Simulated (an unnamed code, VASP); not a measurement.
# Cross-check of BiN between VASP and the unnamed code

Wanted: the spread between two codes on one cell, functional and k mesh. The cell is invented: As first built, before any earlier steps moved the atoms (in the runner's words): it takes the LuN structure with some of its atoms replaced by other elements, volume scaled by an estimate. It may not be a known or stable phase. The cell is taken from a series of VASP runs on this material, whose earlier steps may have relaxed, scaled or displaced it; both programs get it as it stands. Other levels of theory on this material are compared in a session of their own.

Main program and level: unnamed code; plane waves, with VASP 6.6.1 beside it; band structure at r2SCAN.

## Step 1: Starting point

Symmetry: Fm-3m, No. 225, cubic system. The conventional cell has a = 5.148 Å, b = 5.148 Å, c = 5.148 Å, α = 90.00°, β = 90.00°, γ = 90.00°. Nearest to Bi lie 6 N at 2.57 Å. N has 6 Bi at 2.57 Å nearest. As first built, before any earlier steps moved the atoms (in the runner's words): sites of the LuN structure (space group 225) filled with other elements, volume scaled by an estimate. Farther neighbours and most contacts between anions are not listed.

As a file:

```
Bi N
1.0
     0.00000    2.57387    2.57387
     2.57387    0.00000    2.57387
     2.57387    2.57387    0.00000
Bi N
1 1
Direct
  0.00000 0.00000 0.00000
  0.50000 0.50000 0.50000
```

## Step 2: VASP: band structure, r2SCAN

The same path points are solved in both programs, so levels can be compared one by one.

Lines of VASP's logs that name or quote its potential files are left out.

File INCAR:

```
SYSTEM = BiN
PREC = Accurate
ENCUT = 520
EDIFF = 1E-06
NELM = 100
ISMEAR = 0
SIGMA = 0.02
LREAL = .FALSE.
ALGO = Normal
METAGGA = R2SCAN
LASPH = .TRUE.
LORBIT = 11
LWAVE = .FALSE.
LCHARG = .FALSE.
KPAR = 4
```

File POSCAR:

```
BiN
1.0
    0.0000000000      2.5738746944      2.5738746944
    2.5738746944      0.0000000000      2.5738746944
    2.5738746944      2.5738746944      0.0000000000
Bi N
1 1
Direct
    0.0000000000      0.0000000000      0.0000000000
    0.5000000000      0.5000000000      0.5000000000
```

File KPOINTS:

```
Automatic mesh
0
Gamma
5 5 5
0 0 0
```

File KPOINTS_OPT:

```
Line mode
16
Line-mode
Reciprocal
  0.00000000   0.00000000   0.00000000 GAMMA
  0.50000000   0.00000000   0.50000000 X

  0.50000000   0.00000000   0.50000000 X
  0.50000000   0.25000000   0.75000000 W

  0.50000000   0.25000000   0.75000000 W
  0.37500000   0.37500000   0.75000000 K

  0.37500000   0.37500000   0.75000000 K
  0.00000000   0.00000000   0.00000000 GAMMA

  0.00000000   0.00000000   0.00000000 GAMMA
  0.50000000   0.50000000   0.50000000 L

  0.50000000   0.50000000   0.50000000 L
  0.62500000   0.25000000   0.62500000 U

  0.62500000   0.25000000   0.62500000 U
  0.50000000   0.25000000   0.75000000 W

  0.50000000   0.25000000   0.75000000 W
  0.50000000   0.50000000   0.50000000 L

  0.50000000   0.50000000   0.50000000 L
  0.37500000   0.37500000   0.75000000 K

  0.62500000   0.25000000   0.62500000 U
  0.50000000   0.00000000   0.50000000 X
```

The projector-augmented-wave data sets are Bi_d and N (PBE family, release 64).

Launch:

```sh
$ mpirun -np 4 vasp_std
```

Numbers of over 12 decimals in the logs are rounded to 6 here.

The program printed:

```text
[banner, memory and clock lines left out]
running    4 mpi-ranks, on    1 nodes
 distrk:  each k-point on    1 cores,    4 groups
 distr:  one band on    1 cores,    1 groups

 POSCAR found type information on POSCAR BiN
 POSCAR found :  2 types and       2 ions
|                                                                             |
|               ----> ADVICE to this user running VASP <----                  |
|                                                                             |
|     You enforced a specific xc type in the INCAR file but a different       |
|     [... a line on the potential file left out ...]
|     I HOPE YOU KNOW WHAT YOU ARE DOING!                                     |
|                                                                             |

 LDA part: xc-table for (None), standard interpolation
 POSCAR, INCAR and KPOINTS ok, starting setup
 FFT: planning ... GRIDC
 FFT: planning ... GRID_SOFT
 FFT: planning ... GRID
 WAVECAR not read
 entering main loop
       N       E                     dE             d eps       ncg     rms          rms(c)
DAV:   1     0.105108488545E+03    0.10511E+03   -0.11072E+04   280   0.182E+03
DAV:   2    -0.608912738559E+02   -0.16600E+03   -0.16252E+03   340   0.438E+02
DAV:   3    -0.731106451812E+02   -0.12219E+02   -0.11318E+02   328   0.113E+02
DAV:   4    -0.734297618059E+02   -0.31912E+00   -0.31905E+00   340   0.211E+01
DAV:   5    -0.734389994382E+02   -0.92376E-02   -0.92375E-02   376   0.303E+00    0.740E+00
DAV:   6    -0.660941686944E+02    0.73448E+01   -0.13318E+01   390   0.386E+01    0.310E+00
DAV:   7    -0.661408149401E+02   -0.46646E-01   -0.94958E-01   294   0.786E+00    0.164E+00
DAV:   8    -0.661654813543E+02   -0.24666E-01   -0.27223E-01   348   0.707E+00    0.137E+00
DAV:   9    -0.661447633061E+02    0.20718E-01   -0.64822E-02   392   0.332E+00    0.222E-01
DAV:  10    -0.661451930362E+02   -0.42973E-03   -0.10756E-02   342   0.123E+00    0.128E-01
DAV:  11    -0.661448753053E+02    0.31773E-03   -0.16698E-03   394   0.478E-01    0.264E-02
DAV:  12    -0.661448846991E+02   -0.93938E-05   -0.12978E-04   298   0.150E-01    0.435E-03
DAV:  13    -0.661448853026E+02   -0.60341E-06   -0.56178E-06   328   0.378E-02
   1 F= -.66144885E+02 E0= -.66144885E+02  d E =-.477719E-24
 Start KPOINTS_OPT (optional k-point list driver)
k-point batch [1-10\160]
       N       E                     dE             ncg
DAV:   1     0.589940928816E+03   -0.94780E+03      280
DAV:   2    -0.116197916539E+04   -0.17519E+04      286
DAV:   3    -0.130578378621E+04   -0.14380E+03      382
DAV:   4    -0.130843800045E+04   -0.26542E+01      294
DAV:   5    -0.130852860860E+04   -0.90608E-01      378
DAV:   6    -0.130853173827E+04   -0.31297E-02      340
DAV:   7    -0.130853176798E+04   -0.29715E-04      392
DAV:   8    -0.130853176838E+04   -0.39722E-06      176
[...]
k-point batch [151-160\160]
       N       E                     dE             ncg
DAV:   1     0.304156399614E+03   -0.75686E+04      286
DAV:   2    -0.133152213844E+04   -0.16357E+04      358
DAV:   3    -0.142569025548E+04   -0.94168E+02      304
DAV:   4    -0.142773340736E+04   -0.20432E+01      318
DAV:   5    -0.142781253519E+04   -0.79128E-01      328
DAV:   6    -0.142781659801E+04   -0.40628E-02      372
DAV:   7    -0.142781662483E+04   -0.26823E-04      328
DAV:   8    -0.142781662515E+04   -0.31892E-06      152
```

From OUTCAR (step 2):

```text
ion  position               nearest neighbor table
   1  0.000  0.000  0.000-   2 2.57   2 2.57   2 2.57   2 2.57   2 2.57   2 2.57
   2  0.500  0.500  0.500-   1 2.57   1 2.57   1 2.57   1 2.57   1 2.57   1 2.57

  LATTYP: Found a face centered cubic cell.
 ALAT       =     5.1477493888

 Subroutine GETGRP returns: Found 48 space group operations
 (whereof 48 operations were pure point group operations)

The static configuration has the point symmetry O_h .

 Found     10 irreducible k-points:

   k-points           NKPTS =     10   k-points in BZ     NKDIM =     10   number of bands    NBANDS=     14

   dimension x,y,z NGX =    28 NGY =   28 NGZ =   28
   dimension x,y,z NGXF=    56 NGYF=   56 NGZF=   56

   ENCUT  =  520.0 eV  38.22 Ry    6.18 a.u.   6.77  6.77  6.77*2*pi/ulx,y,z

   NELECT =      20.0000    total number of electrons

 k-points in reciprocal lattice and weights: Automatic mesh
   0.00000000  0.00000000  0.00000000       0.008
   0.20000000  0.00000000  0.00000000       0.064
   0.40000000  0.00000000  0.00000000       0.064
   0.20000000  0.20000000  0.00000000       0.048
   0.40000000  0.20000000  0.00000000       0.192
  -0.40000000  0.20000000  0.00000000       0.192
  -0.20000000  0.20000000  0.00000000       0.096
   0.40000000  0.40000000  0.00000000       0.048
  -0.40000000  0.40000000  0.00000000       0.096
  -0.40000000  0.40000000  0.20000000       0.192

 average (electrostatic) potential at core
       1-109.2340       2 -62.6603

 E-fermi :   8.6363

 k-point     1 :       0.0000    0.0000    0.0000
  band No.  band energies     occupation
    ...
      6      -8.5245      2.00000
      7       0.9425      2.00000
      8       6.3098      2.00000
      9       6.3098      2.00000
     10       6.3098      2.00000
     11      15.1014      0.00000
     12      15.1014      0.00000
     13      15.1014      0.00000
     14      18.3284      0.00000

 k-point     2 :       0.2000    0.0000    0.0000
  band No.  band energies     occupation
    ...
      6      -7.9566      2.00000
      7      -0.3308      2.00000
      8       6.4749      2.00000
      9       6.4749      2.00000
     10       7.0357      2.00000
     11      12.0594      0.00000
     12      13.4931      0.00000
     13      13.4931      0.00000
     14      17.1429      0.00000

 k-point     3 :       0.4000    0.0000    0.0000
  band No.  band energies     occupation
    ...
      6      -6.5226      2.00000
      7      -2.6369      2.00000
      8       6.8463      2.00000
      9       6.8463      2.00000
     10       7.8084      2.00000
     11       9.6318      0.00000
     12      11.6007      0.00000
     13      11.6007      0.00000
     14      17.9656      0.00000

  Total       -0.6817127     -0.6817127     -0.6817127     -0.0000000      0.0000000     -0.0000000
  in kB      -32.0272575    -32.0272575    -32.0272575     -0.0000000      0.0000000     -0.0000000
  external PRESSURE =     -32.0272575 kB  Pullay stress =       0.0000000 kB

  energy-cutoff  :      520.00
  volume of cell :       34.10
      direct lattice vectors                 reciprocal lattice vectors
     0.000000000  2.573874694  2.573874694    -0.194259651  0.194259651  0.194259651
     2.573874694  0.000000000  2.573874694     0.194259651 -0.194259651  0.194259651
     2.573874694  2.573874694  0.000000000     0.194259651  0.194259651 -0.194259651

 POSITION                                       TOTAL-FORCE (eV/Angst)
 -----------------------------------------------------------------------------------
      0.00000      0.00000      0.00000         0.000000      0.000000      0.000000
      2.57387      2.57387      2.57387        -0.000000     -0.000000     -0.000000
 -----------------------------------------------------------------------------------
    total drift:                                0.000000      0.000000      0.000000

  FREE ENERGIE OF THE ION-ELECTRON SYSTEM (eV)
  ---------------------------------------------------
  free  energy   TOTEN  =       -66.1448853026 eV

  energy  without entropy=      -66.1448853026  energy(sigma->0) =      -66.14488530

 total charge
# of ion       s       p       d       tot
------------------------------------------
    1        1.598   0.978   9.987  12.563
    2        1.312   2.241   0.000   3.553
--------------------------------------------------
tot          2.910   3.219   9.987  16.116

[... 3 further parts left out ...]
```

At this level the cell is under a tension of 3.2 GPa, so at these settings it is away from equilibrium.

## Step 3: unnamed code: band structure, r2SCAN

The unnamed code runs on its default PAW (the set named soft_2) files.

The same cell, functional, mesh and smearing now go to the unnamed code, which takes its cutoff from its data sets.

File input.yaml:

```yaml
crystal:
  lattice:
    - [0.0, 2.5738746944, 2.5738746944]
    - [2.5738746944, 0.0, 2.5738746944]
    - [2.5738746944, 2.5738746944, 0.0]
  atoms:
    - { symbol: Bi, position: [0.0, 0.0, 0.0] }
    - { symbol: "N", position: [0.5, 0.5, 0.5] }
hamiltonian:
  xc: r2scan
  pseudopotentials: { kind: paw }
kpoints:
  mp_grid: { grid: [5, 5, 5] }
  band_path:
    path:
      - [0.0, 0.0, 0.0]
      - [0.16667, 0.0, 0.16667]
      - [0.33333, 0.0, 0.33333]
      - [0.5, 0.0, 0.5]
      - [0.5, 0.08333, 0.58333]
      - [0.5, 0.18333, 0.68333]
      - [0.5, 0.25, 0.75]
      - [0.45, 0.3, 0.75]
      - [0.40833, 0.34167, 0.75]
      - [0.35, 0.35, 0.7]
      - [0.225, 0.225, 0.45]
      - [0.075, 0.075, 0.15]
      - [0.03333, 0.03333, 0.03333]
      - [0.23333, 0.23333, 0.23333]
      - [0.4, 0.4, 0.4]
      - [0.51667, 0.46667, 0.51667]
      - [0.55833, 0.38333, 0.55833]
      - [0.60833, 0.28333, 0.60833]
      - [0.60833, 0.25, 0.64167]
      - [0.55833, 0.25, 0.69167]
      - [0.51667, 0.25, 0.73333]
      - [0.5, 0.3, 0.7]
      - [0.5, 0.38333, 0.61667]
      - [0.5, 0.45, 0.55]
      - [0.5, 0.48333, 0.51667]
      - [0.475, 0.475, 0.55]
      - [0.425, 0.425, 0.65]
      - [0.38333, 0.38333, 0.73333]
      - [0.59167, 0.18333, 0.59167]
      - [0.55, 0.1, 0.55]
      - [0.5, 0.0, 0.5]
    npoints: 1
scf:
  occupations: { method: gaussian, width: 0.02 }
  n_extra_bands: 7
output:
  forces: true
  stress: true
  eigenvalues: true
  write_density: true
  write_potential: true
  elf: true
  volumetric_format: npy
```

Launch:

```sh
$ dft run input.yaml --threads 2 --pin off --max-ram 4608MiB --backend cpu --events-out ev --progress --plain --runs-dir out
```

The program printed:

```text
scf.n_extra_bands = 7 over 10 filled bands (N_el = 20.0): the run solves 17 bands
Engine: dft, aarch64-unknown-linux-gnu
Pseudopotentials: kind: paw
Pseudopotential: Bi, paw, valence charge 15, recommended cutoff 500 eV (meta_gga), Bi.paw
Pseudopotential: N, paw, valence charge 5, recommended cutoff 500 eV (meta_gga), N.paw
Functional definition: r2SCAN
  parameter k0 = 0.174
  parameter k1 = 0.065
  parameter a1 = 4.9479
  exchange = r2scan_x(k0 = k0, k1 = k1, a1 = a1)
  correlation = r2scan_c
Crystal: 2 atoms, lattice volume = 34.103 Å³
Basis set: ecut = 500 eV, 893 PW (Γ), exchange–correlation on 108×108×108 points (64 copies of the dense FFT grid, shifted against one another)
Bands: 17, of which v1, the nominal top of the filled ones, is band 10 counted from 1 (9 counted from 0)
Symmetry: 48 space group operations
Space group: Fm-3m (ITA 225), of the structure as read, at distance tolerance 3.2e-5 Å
k-points: 10 of 125
Non-local potential: Bi, projectors of the file, l = 0: 2, l = 1: 2, l = 2: 2, l = 3: 2
Non-local potential: N, projectors of the file, l = 0: 2, l = 1: 2, l = 2: 1
PAW form: soft (Blöchl's): semilocal exchange-correlation on the pseudo side does not see the compensation charge
PAW frozen core: Bi, regenerated for the run's functional (the file was generated under x = pbe(κ = 0.804, μ = 0.219515), c = pbe(β = 0.066725))
PAW frozen core: N, regenerated for the run's functional (the file was generated under x = pbe(κ = 0.804, μ = 0.219515), c = pbe(β = 0.066725))
PAW one-centre angular grid: Bi, 590 points (default); XC on 160 Gauss nodes
PAW one-centre angular grid: N, 302 points (default); XC on 160 Gauss nodes
Initial density: superposition of atomic densities (neutral atoms: chi_scale 0, normalization atom), corrected by the library's trained network
Initial wavefunctions: pseudopotential atomic-orbital guess
Functional: x = r2scan, c = r2scan; τ floored in thin density (d = 2e-4 eV/Å³)
SCF iter   1: F=—  HF=-12794.300122 eV  |F-HF|=—  |Δ(HF+E_count)|=         —  Δρ=6.33e-3  dr2=5.65e-3  dr2_τ=2.29e-2  ethr=1.77e-3  ⟨swp⟩=5.9  Hψ=858  notcnv=0
preconditioner: auto → none  [insulator: Δε(μ)=1.094 eV  Ē_g=24.523 eV  σ=0.020 eV  W_gap=1.00  n_scr=14 (ndim 8)  ℏωp=28.4 eV  f_vac=0.000  D(μ)=0.00/eV (n_scr^D=0)  ε∞_Penn≈2.3]
SCF iter   2: F=—  HF=-12794.319602 eV  |F-HF|=—  |Δ(HF+E_count)|=   1.95e-2  Δρ=3.39e-3  dr2=4.69e-3  dr2_τ=3.19e-4  ethr=2.83e-5  ⟨swp⟩=3.1  Hψ=417  notcnv=0  defer=23
SCF iter   3: F=—  HF=-12794.319538 eV  |F-HF|=—  |Δ(HF+E_count)|=   6.42e-5  Δρ=3.39e-3  dr2=3.32e-3  dr2_τ=4.56e-4  ethr=2.34e-5  ⟨swp⟩=2.0  Hψ=240  notcnv=0  defer=23
SCF iter   4: F=—  HF=-12794.318850 eV  |F-HF|=—  |Δ(HF+E_count)|=   6.88e-4  Δρ=6.16e-4  dr2=1.46e-4  dr2_τ=8.13e-6  ethr=1.66e-5  ⟨swp⟩=2.1  Hψ=202  notcnv=0  defer=23
SCF iter   5: F=—  HF=-12794.318820 eV  |F-HF|=—  |Δ(HF+E_count)|=   3.01e-5  Δρ=7.29e-5  dr2=1.80e-6  dr2_τ=1.34e-7  ethr=7.30e-7  ⟨swp⟩=2.0  Hψ=173  notcnv=0  defer=23
SCF iter   6: F=—  HF=-12794.318833 eV  |F-HF|=—  |Δ(HF+E_count)|=   1.32e-5  Δρ=1.35e-5  dr2=1.78e-8  dr2_τ=1.07e-9  ethr=5.00e-10  ⟨swp⟩=12.5  Hψ=1250  notcnv=0
SCF iter   7: F=-12794.318833 eV  HF=-12794.318833 eV  |F-HF|=3.34e-9  |Δ(HF+E_count)|=   2.92e-8  Δρ=3.63e-6  dr2=5.00e-9  dr2_τ=4.06e-10  ethr=8.91e-11  ⟨swp⟩=6.0  Hψ=842  notcnv=0
SCF 1 converged in 7 iterations: F = -12794.318833 eV  dr2 = 5.00e-9
  greatest PAW one-centre occupation: 0.989 electrons in one spin orbital (limit 2), on the Bi atom at site 0 (counted from 0), in its partial waves of l = 2
NSCF: frozen V_eff on 31 k-points
SCF converged after 7 iterations
Free energy (F): -12794.318833 eV
Harris-Foulkes:  -12794.318833 eV  (|F-HF|=3.34e-9)
Internal energy: -12794.318833 eV  (E = F + TS)
E sigma→0 (E₀):  -12794.318833 eV
Fermi energy:    13.193817 eV
--- Per-component energies (eV) ---
  E_band       = -52.497496
  E_kinetic    = 426.170248
  E_local      = -1416.025804  (includes V_loc(G=0)·N_el)
  E_nonlocal   = 609.839112
  E_hartree    = 433.273307
  E_xc         = -200.657805
  E_vxc        = -241.001544  (∫ρ·V_xc dr)
  E_paw        = -10816.005647  (= ΣΔE_a)
  E_vpaw       = -313.591948  (= ΣTr[D̂ρ^β])
  E_aug_tail   = -0.000233  (compensation charges beyond the density's cutoff)
  E_vtau       = 15.565813  (kinetic-family band-sum trace: ∫τ·v_τ [+ j·A + Jᵃ·Aᵃ] dr)
  E_ewald      = -1831.757994
  E_core_change = 0.845983  (= ΣΔE_core)
  E_smearing   = -0.000000  (= −TS)
  E_closure    = 0.000000  (closes the sum)
  Σ components = -12794.318833   (vs F -12794.318833, Δ=0.00e0)
--- Forces (eV/Å), atoms counted from 1 ---
  atom   1  Bi    -0.00000000    -0.00000000     0.00000000
  atom   2  N      0.00000000    -0.00000000    -0.00000000
  max |Σ_I F_I| component: 1.35e-29 eV/Å
--- Stress (GPa, compression-positive) ---
       -3.421395      -0.000000       0.000000
        0.000000      -3.421395       0.000000
        0.000000      -0.000000      -3.421395
  P = ⅓ Tr σ = -3.4214 GPa (-34.214 kbar)
--- Band table (eV; the first three rows and the last of 10) ---
  k-point 0: bands = [... 6 lower, 5.0892, 10.4444, 10.4444, 10.4444, 19.2454, 19.2454, 19.2454, 22.4046, ... 3 higher]
  k-point 1: bands = [... 6 lower, 3.8179, 10.6099, 10.6099, 11.1733, 16.1993, 17.6377, 17.6377, 21.2587, ... 3 higher]
  k-point 2: bands = [... 6 lower, 1.5216, 10.9813, 10.9813, 11.9440, 13.7766, 15.7466, 15.7466, 22.0936, ... 3 higher]
  k-point 9: bands = [... 6 lower, 2.1942, 7.6874, 7.7365, 11.6864, 15.2094, 17.4325, 17.5340, 22.4406, ... 3 higher]
```

It took 2.8 s on 2 threads of Arm Neoverse N1, shared host; peak memory 0.36 GiB; 4.8 s of CPU time.

## Step 4: Differences

Known differences besides the potentials themselves: VASP keeps PBE cores, the unnamed code makes them for the functional; the cutoff is 500 eV in the unnamed code and 520 eV in VASP. Total energies have different zeros and are not compared.

Compared:

```
                     quantity  unnamed  VASP  difference
               pressure (GPa)   -3.42  -3.20       -0.22
gap over the path points (eV)   0.032  0.047      -0.015
```

Levels at points of the path, from each program's valence-band top (eV; 4 filled, then empty):

```
k (reciprocal lattice)                             unnamed                                VASP
     0.000 0.000 0.000   -7.69 -2.34 -2.34 -2.34 6.46 6.46   -7.69 -2.33 -2.33 -2.33 6.47 6.47
     0.167 0.000 0.167   -8.64 -2.80 -2.80 -0.93 2.79 5.82   -8.64 -2.79 -2.79 -0.92 2.79 5.83
     0.333 0.000 0.333   -9.51 -4.00 -3.73 -3.73 3.73 5.62   -9.52 -4.00 -3.72 -3.72 3.74 5.64
     0.500 0.000 0.500   -9.24 -6.91 -4.18 -4.18 5.12 5.24   -9.27 -6.91 -4.17 -4.17 5.14 5.26
     0.500 0.083 0.583   -9.60 -6.76 -4.41 -3.47 4.83 5.17   -9.62 -6.76 -4.40 -3.46 4.84 5.19
     0.500 0.183 0.683  -10.28 -6.23 -5.14 -1.54 3.29 4.68  -10.30 -6.22 -5.14 -1.54 3.29 4.70
     0.500 0.250 0.750  -10.45 -5.71 -5.71 -0.71 2.40 4.78  -10.47 -5.71 -5.71 -0.71 2.41 4.80
     0.450 0.300 0.750  -10.46 -6.06 -5.01 -1.29 2.84 4.74  -10.49 -6.05 -5.00 -1.28 2.85 4.75
     0.408 0.342 0.750  -10.49 -6.22 -4.10 -2.27 3.34 4.89  -10.51 -6.21 -4.09 -2.27 3.35 4.90
     0.350 0.350 0.700  -10.77 -5.99 -3.16 -2.54 2.97 4.61  -10.79 -5.99 -3.15 -2.54 2.99 4.61
```

Among the levels compared at these points, filled levels agree within 22 meV and empty ones within 18 meV. The unnamed code's pressure holds a Pulay correction of 0.04 GPa; VASP's holds none.

## Step 5: Results

| Quantity | Value |
| --- | --- |
| difference in gap over the path points (band structure, r2SCAN) | -0.015 eV |

What this shows: The difference in gap over the path points is -0.015 eV (band structure, r2SCAN), within the 0.08 eV picked in this series as the mark of a large difference. 6 further runs of this series are not shown here. Such differences can come from data sets, numerical settings and the points named under the comparisons, not from the functional's error against experiment.

[Lines on the potential files, build, host, timing and source positions are cut from VASP's logs without a mark.]

[Logs are printed without paths, hosts, clocks, repeated set-up lines and the standing remarks that a program may print on its own settings, such as how far it seeks lower states.]

[Hosts, paths, dates, database ids (printed as entryN), source tags and the programs' standing remarks are cut or masked in the printed files.]
